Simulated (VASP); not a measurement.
Calculation: HSE06 screened hybrid, VASP's PBE PAW potentials (set 64) (plane waves; VASP).

VASP input:

### POSCAR
```
CdF2
1
    0.0000000000     2.6400280000     2.6400280000
    2.6400280000     0.0000000000     2.6400280000
    2.6400280000     2.6400280000     0.0000000000
Cd F
1 2
Direct
  0.0000000000   0.0000000000   0.0000000000
  0.2500000000   0.2500000000   0.2500000000
  0.7500000000   0.7500000000   0.7500000000
```

INCAR:
```
# general
SYSTEM    =  CdF2
PREC      =  Accurate
ENCUT     =  400
LREAL     =  .FALSE.
LASPH     =  .TRUE.
ISYM      =  3

# electronic loop
EDIFF     =  1E-6
NELM      =  100
ALGO      =  Normal
LMAXMIX   =  4

# smearing
ISMEAR    =  0
SIGMA     =  0.01

# functional
GGA       =  PE
LHFCALC   =  .TRUE.
AEXX      =  0.25
HFSCREEN  =  0.2
PRECFOCK  =  Fast

# ions
ISIF      =  2

# output
LWAVE     =  .FALSE.
LCHARG    =  .FALSE.
```

**KPOINTS**
```
Automatic mesh
0
Gamma
5 5 5
0 0 0
```

POTCAR, in this order: Cd F (PBE.64 set). Program: vasp_std.

The run wrote:

OUTCAR:
```
 ion  position               nearest neighbor table
   1  0.000  0.000  0.000-   3 2.29   3 2.29   3 2.29   2 2.29   3 2.29   2 2.29   2 2.29   2 2.29
  LATTYP: Found a face centered cubic cell.
 ALAT       =     5.2800560000
 Subroutine PRICEL returns:
 Original cell was already a primitive cell.
 Subroutine GETGRP returns: Found 48 space group operations
The static configuration has the point symmetry O_h .
The dynamic configuration has the point symmetry O_h .
 Subroutine INISYM returns: Found 48 space group operations
 Subroutine IBZKPT returns following result:
 Found     10 irreducible k-points:

 Following reciprocal coordinates:
            Coordinates               Weight
  0.000000  0.000000  0.000000      1.000000
  0.200000  0.000000  0.000000      8.000000
  0.400000  0.000000  0.000000      8.000000
  0.200000  0.200000  0.000000      6.000000
  0.400000  0.200000  0.000000     24.000000
 -0.400000  0.200000  0.000000     24.000000
 -0.200000  0.200000  0.000000     12.000000
  0.400000  0.400000  0.000000      6.000000
 -0.400000  0.400000  0.000000     12.000000
 -0.400000  0.400000  0.200000     24.000000
 Subroutine IBZKPT_HF returns following result:
   k-points           NKPTS =     10   k-points in BZ     NKDIM =    125   number of bands    NBANDS=     17
   number of dos      NEDOS =    301   number of ions     NIONS =      3
   total plane-waves  NPLWV =  13824
   dimension x,y,z NGX =    24 NGY =   24 NGZ =   24
   dimension x,y,z NGXF=    48 NGYF=   48 NGZF=   48
   ions per type =               1   2
   PREC   = accura    normal or accurate (medium, high low for compatibility)
   ISTART =      0    job   : 0-new  1-cont  2-samecut
   ICHARG =      2    charge: 1-file 2-atom 10-const
   ISPIN  =      1    spin polarized calculation?
   LNONCOLLINEAR =      F non collinear calculations
   LSORBIT =      F    spin-orbit coupling
   INIWAV =      1    electr: 0-lowe 1-rand  2-diag
   ENCUT  =  400.0 eV  29.40 Ry    5.42 a.u.   6.09  6.09  6.09*2*pi/ulx,y,z
   NELM   =    100;   NELMIN=  2; NELMDL= -5     # of ELM steps
   EDIFF  = 0.1E-05   stopping-criterion for ELM
   LREAL  =      F    real-space projection
   NLSPLINE    = F    spline interpolate recip. space projectors
   LMAXMIX     =    4 max onsite mixed and CHGCAR
   VOSKOWN=      0    Vosko Wilk Nusair interpolation
   EDIFFG = 0.1E-04   stopping-criterion for IOM
   NSW    =      0    number of steps for IOM
   NBLOCK =      1;   KBLOCK =      1    inner block; outer block
   IBRION =     -1    ionic relax: 0-MD 1-quasi-New 2-CG
   NFREE  =      0    steps in history (QN), initial steepest desc. (CG)
   ISIF   =      2    stress and relaxation
   ISYM   =      3    0-nonsym 1-usesym 2-fastsym
   TEIN   =    0.0    initial temperature
   TEBEG  =    0.0;   TEEND  =   0.0 temperature during run
   SMASS  =  -3.00    Nose mass-parameter (am)
   PSTRESS=    0.0 pullay stress
   NELECT =      26.0000    total number of electrons
   EFERMI =   0.00;   METHOD = LEGACY
   ISMEAR =     0;   SIGMA  =   0.01  broadening in eV -4-tet -1-fermi 0-gaus
   IALGO  =     38    algorithm
   LDIAG  =      T    sub-space diagonalisation (order eigenvalues)
   IMIX   =      1    mixing-type and parameters
     AMIX     =   0.40;   BMIX     =  1.00
     AMIX_MAG =   1.60;   BMIX_MAG =  1.00
     AMIN     =   0.10
   GGA     = PE    functional components
   VOSKOWN =     0    Vosko Wilk Nusair interpolation
   LHFCALC =     T    Hartree Fock is set to
   NKREDX  =     1    reduce k-point grid by
   AEXX    =    0.2500 exact exchange contribution
   HFSCREEN=    0.2000 screening length (either q_TF or 0.3 A-1)
   HFRCUT  =    0.0000 spherical cutoff for potential kernel
   AGGAX   =    0.7500 GGA exchange part
   ALDAC   =    1.0000 LDA correlation
...
```

**OSZICAR**
```
       N       E                     dE             d eps       ncg     rms          rms(c)
DAV:   1    -0.910333112680E+03   -0.91033E+03   -0.14707E+04   372   0.130E+03
DAV:   2    -0.107411143447E+04   -0.16378E+03   -0.16055E+03   374   0.348E+02
DAV:   3    -0.107974191471E+04   -0.56305E+01   -0.56214E+01   368   0.706E+01
DAV:   4    -0.107976493207E+04   -0.23017E-01   -0.23016E-01   362   0.434E+00
DAV:   5    -0.162925572581E+02    0.10635E+04   -0.77077E+00   340   0.554E+01    0.130E+01
DAV:   6    -0.141840209738E+02    0.21085E+01   -0.50174E+00   427   0.379E+01    0.805E+00
DAV:   7    -0.143917178259E+02   -0.20770E+00   -0.17600E+00   341   0.145E+01    0.604E+00
DAV:   8    -0.143567955578E+02    0.34922E-01   -0.66389E-02   353   0.387E+00    0.278E+00
DAV:   9    -0.143459774730E+02    0.10818E-01   -0.37712E-02   354   0.192E+00    0.147E+00
DAV:  10    -0.143444134345E+02    0.15640E-02   -0.21235E-03   356   0.877E-01    0.938E-01
DAV:  11    -0.143436925071E+02    0.72093E-03   -0.94114E-04   345   0.537E-01    0.598E-01
DAV:  12    -0.143436263051E+02    0.66202E-04   -0.50910E-04   347   0.278E-01    0.360E-01
DAV:  13    -0.143436477485E+02   -0.21443E-04   -0.74517E-05   344   0.109E-01    0.197E-01
DAV:  14    -0.143436722524E+02   -0.24504E-04   -0.23803E-05   344   0.657E-02    0.117E-01
DAV:  15    -0.143436894304E+02   -0.17178E-04   -0.11167E-05   345   0.435E-02    0.676E-02
DAV:  16    -0.143436995895E+02   -0.10159E-04   -0.42012E-06   346   0.266E-02    0.396E-02
DAV:  17    -0.143437050670E+02   -0.54775E-05   -0.17613E-06   294   0.160E-02    0.229E-02
DAV:  18    -0.143437078460E+02   -0.27790E-05   -0.71627E-07   262   0.100E-02    0.136E-02
DAV:  19    -0.143437092354E+02   -0.13894E-05   -0.32855E-07   254   0.646E-03    0.788E-03
DAV:  20    -0.143437099234E+02   -0.68801E-06   -0.13360E-07   255   0.399E-03
   1 F= -.14343710E+02 E0= -.14343710E+02  d E =-.665833E-64
```

File OUTCAR:
```
------------------------ aborting loop because EDIFF is reached ----------------------------------------
  FORCE on cell =-STRESS in cart. coord.  units (eV):
  Direction    XX          YY          ZZ          XY          YZ          ZX
  --------------------------------------------------------------------------------------
  Total        0.2717015      0.2717015      0.2717015     -0.0000000     -0.0000000      0.0000000
  in kB       11.8289711     11.8289711     11.8289711     -0.0000000     -0.0000000      0.0000000
  external PRESSURE =      11.8289711 kB  Pullay stress =       0.0000000 kB
  volume of cell :       36.80
      direct lattice vectors                 reciprocal lattice vectors
     0.000000000  2.640028000  2.640028000    -0.189391931  0.189391931  0.189391931
     2.640028000  0.000000000  2.640028000     0.189391931 -0.189391931  0.189391931
     2.640028000  2.640028000  0.000000000     0.189391931  0.189391931 -0.189391931
 POSITION                                       TOTAL-FORCE (eV/Angst)
 -----------------------------------------------------------------------------------
      0.00000      0.00000      0.00000        -0.000000     -0.000000     -0.000000
      1.32001      1.32001      1.32001         0.000000      0.000000      0.000000
      3.96004      3.96004      3.96004        -0.000000     -0.000000     -0.000000
 -----------------------------------------------------------------------------------
    total drift:                               -0.000000     -0.000000     -0.000000
  FREE ENERGIE OF THE ION-ELECTRON SYSTEM (eV)
  ---------------------------------------------------
  free  energy   TOTEN  =       -14.3437099234 eV

  energy  without entropy=      -14.3437099234  energy(sigma->0) =      -14.34370992

  exchange ACFDT corr.  =         0.00000000  see jH, gK, PRB 81, 115126
```
(Selected blocks of OUTCAR.)

OUTCAR:
```
 val. band max:       -2.5217590769   @ k =  -0.4000   0.4000   0.2000

 cond. band min:       3.0123031613   @ k =   0.0000   0.0000   0.0000


 Fermi energy:        -2.4030390840

 k-point     1 :       0.0000    0.0000    0.0000
  band No.  band energies     occupation
      1     -25.2666      2.00000
      2     -23.9288      2.00000
      3      -8.6778      2.00000
      4      -8.6778      2.00000
      5      -8.6777      2.00000
      6      -7.0620      2.00000
      7      -7.0620      2.00000
      8      -3.6260      2.00000
      9      -3.6260      2.00000
     10      -3.6254      2.00000
     11      -2.9094      2.00000
     12      -2.9094      2.00000
     13      -2.9090      2.00000
     14       3.0123      0.00000
     15      12.9046      0.00000
     16      12.9046      0.00000
     17      12.9046      0.00000

 k-point     2 :       0.2000    0.0000    0.0000
  band No.  band energies     occupation
      1     -25.1182      2.00000
      2     -24.0728      2.00000
      3      -8.5112      2.00000
      4      -8.5111      2.00000
      5      -8.1797      2.00000
      6      -7.1098      2.00000
      7      -7.1098      2.00000
      8      -4.5710      2.00000
      9      -3.8980      2.00000
     10      -3.8975      2.00000
     11      -3.3390      2.00000
     12      -2.9048      2.00000
     13      -2.9044      2.00000
     14       4.3704      0.00000
     15      11.4323      0.00000
     16      13.5835      0.00000
     17      13.5836      0.00000

 k-point     3 :       0.4000    0.0000    0.0000
  band No.  band energies     occupation
      1     -24.7775      2.00000
      2     -24.3847      2.00000
      3      -8.2735      2.00000
      4      -8.2734      2.00000
      5      -7.0884      2.00000
      6      -7.0375      2.00000
      7      -7.0375      2.00000
      8      -5.4890      2.00000
      9      -4.6473      2.00000
     10      -4.4979      2.00000
     11      -4.4974      2.00000
...
```

At this cut-off the stress carries a Pulay error, which pulls relaxed volumes low.

The structure is fluorite-type CdF2 from a computed database's entry, with the cell rescaled; how it stands against other phases isn't given here. The cell was not relaxed at this level, so the pressure and band gap belong to this set volume, not to equilibrium.
